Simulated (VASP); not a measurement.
These are PBEsol GGA, VASP's PBE PAW potentials (set 64) (plane waves; VASP 6.6.1) values and carry that method's errors. For the first row: Run with 400 eV cut-off, 8×8×8 Γ-centred mesh, tetrahedra with Blöchl corrections, potentials Na_pv Tl_d.

```csv
system,energy (eV/atom)
Na3Tl (space group Fm-3m),-1.7772
Na (bcc),-1.3980
Tl (hcp),-2.6301
```

The references are the elements' solids at the same level; no temperature or zero-point terms are added.   Spin-orbit coupling is left out, which shifts such energies by up to tenths of an eV for the heavy elements here.

### Question
What is the formation energy per atom of Na3Tl?

### Answer
The references average (3×(-1.3980) + 1×(-2.6301))/4 = -1.7060 eV, so the formation energy is -1.7772 − (-1.7060) = -0.071 eV/atom.
